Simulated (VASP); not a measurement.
# From one sheet to two: 2H-WSe2 monolayer, part 6 of 6

What are the lattice, gap and band positions of 2H-WSe2 monolayer, and what does a second sheet change?

VASP 6.6.1, plane waves and PAW; the level of theory is named at each step.

So far, gap on the k-mesh (eV): step 2 (relaxing the monolayer) 1.64; step 8 (a rigid stacking) 1.10; step 13 (relaxing the bilayer) 1.37.

## 14. Levels and bands of the bilayer (continued)

Level of this step: optB86b-vdW, no spin polarisation; plane waves and PAW (W, Se) (VASP).

From OUTCAR (step 14):

```text
   NELECT =      36.0000    total number of electrons

 E-fermi :  -0.1715

 k-point     1 :       0.0000    0.0000    0.0000
  band No.  band energies     occupation
    ...
     14      -1.5232      2.00000
     15      -1.4985      2.00000
     16      -1.4985      2.00000
     17      -0.9297      2.00000
     18      -0.2953      2.00000
     19       2.5953      0.00000
     20       2.6298      0.00000
     21       2.6311      0.00000
     22       2.6463      0.00000
     23       2.7291      0.00000
    ...

Total vdW correction in eV:      5.7330885

  Total        0.0871225      0.0871225     -0.1258015     -0.0000000      0.0000000      0.0000000
  in kB        0.5538234      0.5538234     -0.7996996     -0.0000000      0.0000000      0.0000000
  external PRESSURE =       0.1026491 kB  Pullay stress =       0.0000000 kB

 POSITION                                       TOTAL-FORCE (eV/Angst)
 -----------------------------------------------------------------------------------
     -0.00000      1.90100     10.14052         0.000000     -0.000000     -0.000101
      1.64631      0.95050     16.70385         0.000000     -0.000000      0.000101
      1.64631      0.95050      8.45488         0.000000     -0.000000     -0.000359
      1.64631      0.95050     11.82888         0.000000      0.000000      0.001035
     -0.00000      1.90100     15.01550        -0.000000      0.000000     -0.001035
     -0.00000      1.90100     18.38949        -0.000000      0.000000      0.000359
 -----------------------------------------------------------------------------------
    total drift:                               -0.000000     -0.000000      0.000000

  FREE ENERGIE OF THE ION-ELECTRON SYSTEM (eV)
  ---------------------------------------------------
  free  energy   TOTEN  =       -32.8353957602 eV

  energy  without entropy=      -32.8353957602  energy(sigma->0) =      -32.83539576

Total vdW correction in eV:      5.7330885

 vacuum level on the upper side and lower side of the slab         4.917         4.917

[... 13 parts as in an earlier step ...]

[... 5 further parts left out ...]
```

Numbers from this step:

```yaml
electronic_cycles: 24
fermi_energy: -0.1715 eV
least_gap_on_mesh_and_path: 1.350 eV
least_direct_gap_on_mesh_and_path: 1.593 eV
vacuum_levels: 4.917, 4.917 eV
ionisation_potentials_of_the_upper_and_lower_face: 5.212, 5.212 eV
electron_affinities_of_the_upper_and_lower_face: 3.862, 3.862 eV
```

The electronic bands at the labelled points (eV, zero at the valence-band top; v1 is the highest filled band, c1 the lowest empty one):

```tsv
point	v4	v3	v2	v1	c1	c2	c3	c4
Γ	-1.20	-1.20	-0.63	0.00	2.89	2.90	2.93	2.96
0.46 of the way	-1.65	-1.45	-0.95	-0.88	1.67	2.07	2.32	2.44
M	-1.09	-1.03	-0.97	-0.85	2.33	2.35	2.59	2.76
0.46 of the way	-2.32	-2.13	-0.52	-0.40	2.13	2.19	2.81	2.92
K	-2.40	-2.40	-0.13	-0.02	1.58	1.58	2.38	2.95
0.54 of the way	-1.36	-1.23	-0.88	-0.84	1.41	1.83	2.27	2.35
Γ	-1.20	-1.20	-0.63	0.00	2.89	2.90	2.93	2.97
```

Of the projections kept (W, Se), the largest for each band there; the rest of the weight can lie on other orbitals:

```tsv
point	v4	v3	v2	v1	c1	c2	c3	c4
Γ	W 0.64	W 0.64	W 0.82	W 0.73	Se 0.56	Se 0.56	Se 0.56	Se 0.58
M	W 0.72	W 0.75	Se 0.82	Se 0.81	W 0.97	W 0.97	W 0.90	W 0.92
K	Se 0.60	Se 0.60	W 0.84	W 0.83	W 0.95	W 0.95	W 0.74	W 0.72
Γ	W 0.64	W 0.64	W 0.82	W 0.73	Se 0.56	Se 0.56	Se 0.56	Se 0.58
```

The planar average of the electrostatic potential oscillates, so the rows of the table below give means over windows of 1 Å about each position, cut where the curve ends. Its maxima inside the range that stand out by 2 % of the span (Å: eV): 9.4: -4.98, 11.0: -4.97, 13.4: 4.17, 15.9: -4.97, 17.5: -4.98. Its minima: 8.6: -10.4, 10.1: -8.82, 11.7: -10.4, 15.1: -10.4, 16.7: -8.82, 18.2: -10.4.

Zero at the Fermi level. Table of planar average of the electrostatic potential by height; means over each step:

```tsv
height (Å)	planar average of the electrostatic potential (eV)
0	5.09
1	5.09
2	5.09
3	5.09
4	5.09
5	5.08
6	5.03
7	4.04
8	-5.80
9	-7.82
10	-7.87
11	-6.77
12	-8.66
13	2.49
14	1.17
15	-9.43
16	-6.56
17	-7.45
18	-8.58
19	-3.83
20	4.42
21	5.05
22	5.09
23	5.09
24	5.09
25	5.09
26	5.09
```

Density of states in the PAW spheres, an atom over height of the layer and energy from the Fermi level.

Ten even steps from '0' (0.00 states/eV) to '9' (1.59 states/eV), each cell a mean:
```
000000
000000
030030
191191
262262
232232
484484
364463
242242
253352
352253
232232
353353
232232
232232
242242
132231
111111
000000
000000
000000
000000
```
Columns: height of the layer (Å) from 8.5 to 18.4 (not evenly spaced); rows upwards: energy from the Fermi level (eV) from -7.9 to 0.5.

The map of layer states is cut here 0.5 eV above the Fermi level, so it leaves out the states above that.

The vacuum level lies 5.21 eV above the highest filled level at the upper face; both faces agree, as the slab has next to no dipole.

The program found no field-free point at its default tolerance, but its printed level agrees with the flat part of the planar average.

## 15. Putting the energies together

This step: monolayer and bilayer, optB86b-vdW; plane waves and PAW (VASP 6.6.1).

No new run; the numbers come from the runs before.

This step gave:

* polarisability per area of the slab or monolayer: 0.4484 Å
* gap with spin orbit: 1.279 eV
* binding energy: -25.29 meV/Å²
* interlayer gap: 3.187 Å
* bilayer gap: 1.350 eV
* bilayer level below vacuum: 5.212 eV
* lattice a: 3.293 Å
* lattice b: 3.293 Å
* thickness: 3.372 Å
* monolayer gap: 1.638 eV
* ionisation potential at the upper face: 5.269 eV

VASP counts both for electrons: a positive EFIELD is a field along -c, and a positive dipole, in electrons times A, points along -c. Field, by row:

```tsv
EFIELD (eV/Å)	dipole along z of the monolayer (e Å)	energy change of the monolayer (eV)
-0.1	-0.02924	-0.001464
0	0	0
0.1	0.02923	-0.001464
```

Rigid sheets, 3.1 Å apart. Stackings, by row:

```tsv
stacking	energy above the lowest (meV/Å²)
turned by 180 degrees, shift 0.00 0.00	0
same orientation, shift 0.33 0.67	0.6575
turned by 180 degrees, shift 0.67 0.33	3.426
turned by 180 degrees, shift 0.33 0.67	25.14
same orientation, shift 0.00 0.00	27.71
```

The polarisability is the slope of the dipole against the field, as a volume for each unit of area.

## 16. What came out

| Item | Value |
| --- | --- |
| lattice a | 3.29 Å |
| monolayer gap | 1.64 eV |
| gap with spin orbit | 1.28 eV |
| binding energy | -25.3 meV/Å² |
| interlayer gap | 3.19 Å |
| bilayer gap | 1.35 eV |
| polarisability per area of the slab or monolayer | 0.448 Å |

What this shows: The monolayer relaxes to a = 3.293 Å and has a gap of 1.64 eV (1.28 eV with spin-orbit coupling). The ionisation potential is 5.27 eV at both faces. Of 5 rigid stackings the lowest has the upper sheet turned by 180 degrees and shifted by (0.00, 0.00) in cell vectors, and the highest lies 27.7 meV/Å² above it. Relaxed, the sheets lie 3.19 Å apart and bind by 25.3 meV/Å². The second sheet narrows the gap, to 1.35 eV. All runs are without spin polarisation. The bilayer keeps the monolayer's lattice, and only high-symmetry stackings were tried. Semilocal gaps are too small. Levels against the vacuum, binding and the bilayer's gap are without spin-orbit coupling.

Wall times in the study that this comes from, which may hold more runs than are used here (VASP, WSe2, k-mesh 12×12×1, cutoff 350 eV), all on 4 MPI ranks of AMD EPYC 7R43 (Zen 3), shared host:

| run | level | atoms | runs | wall time |
| --- | --- | --- | --- | --- |
| cell relaxation | optB86b-vdW | 3 | 2 | 52 s to 2.3 min each |
| SCF and bands | optB86b-vdW | 3 | 1 | 29 s |
| SCF | optB86b-vdW | 3 | 2 | 46 to 50 s each |
| SCF and bands | optB86b-vdW, spin-orbit | 3 | 1 | 3.2 min |
| SCF | optB86b-vdW | 6 | 5 | 62 to 76 s each |
| relaxation of atoms | optB86b-vdW | 6 | 1 | 11 min |
| SCF and bands | optB86b-vdW | 6 | 1 | 1.8 min |

[Lines on the potential files, build, host, timing and source positions are cut from VASP's logs without a mark.]

[Logs are printed without paths, hosts, clocks, repeated set-up lines and the standing remarks that a program may print on its own settings, such as how far it seeks lower states.]

[Hosts, paths, dates, database ids (printed as entryN), source tags and the programs' standing remarks are cut or masked in the printed files.]

[Runs that stopped without an error message from VASP are left out.]

[In band tables of VASP the shares of atoms and orbitals are scaled to a sum of 1 inside the atoms' spheres.]
